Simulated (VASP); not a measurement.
```yaml
crystal:
  lattice:
    - [3.92240, 0.00000, 0.00000]
    - [0.00000, 3.92240, 0.00000]
    - [0.00000, 0.00000, 3.92240]
  atoms:
    - { symbol: Tl, position: [0.00000, 0.00000, 0.00000] }
    - { symbol: Br, position: [0.50000, 0.50000, 0.50000] }
```

All values below come from PBE0 hybrid, VASP's PBE PAW potentials (set 64) (plane waves; VASP). Numerical set-up: 520 eV cut-off, 6×6×6 Γ-centred mesh, Gaussian smearing of 0.050 eV, potentials Tl_d Br.

Problem. Give the stress tensor in GPa (positive for a compressed cell).

Solution. 
```
2.01  0.00  0.00
0.00  2.01  0.00
0.00  0.00  2.01
```
The pressure is its mean diagonal, 2.01 GPa.

The compound is TlBr in the CsCl type structure. This cell is one point of a volume scan, at 0.91 of the reference volume. The cell's shape comes from a PBE relaxation.
